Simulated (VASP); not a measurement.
```xyz
2
Lattice="0.0000 2.5468 2.5468 2.5468 0.0000 2.5468 2.5468 2.5468 0.0000" Properties=species:S:1:pos:R:3 pbc="T T T"
Li     0.0000     0.0000     0.0000
Cl     2.5468     2.5468     2.5468
```

These are optB86b-vdW, VASP's PBE PAW potentials (set 64) (plane waves; VASP) values and carry that method's errors. Run with 520 eV cut-off, 10×10×10 Γ-centred mesh, tetrahedra with Blöchl corrections, potentials Li_sv Cl.

**Question.** Tabulate the total density of states (states/eV per cell) against energy (eV; zero at the valence-band maximum or, without a gap, the Fermi level).

**Answer.** 
| E (eV) | DOS (states/eV) |
|---|---|
| -9.96 | 0.00 |
| -9.12 | 0.00 |
| -8.28 | 0.00 |
| -7.44 | 0.00 |
| -6.60 | 0.00 |
| -5.76 | 0.00 |
| -4.92 | 0.00 |
| -4.20 | 0.00 |
| -3.36 | 0.00 |
| -2.52 | 3.31 |
| -1.68 | 1.56 |
| -0.84 | 3.06 |
| 0.00 | 0.38 |
| 0.84 | 0.00 |
| 1.68 | 0.00 |
| 2.52 | 0.00 |
| 3.36 | 0.00 |
| 4.20 | 0.00 |
| 4.92 | 0.00 |
| 5.76 | 0.00 |
| 6.60 | 0.01 |
| 7.44 | 0.64 |
| 8.28 | 2.06 |
| 9.12 | 0.57 |
| 9.96 | 1.89 |
The finite value at 0.00 eV comes from the finite energy grid: the density of states vanishes at the band edge itself. Within 2 eV below the valence-band maximum the largest weight inside VASP's projection spheres is Cl p.

The compound is LiCl in the rock salt structure. It was relaxed first.
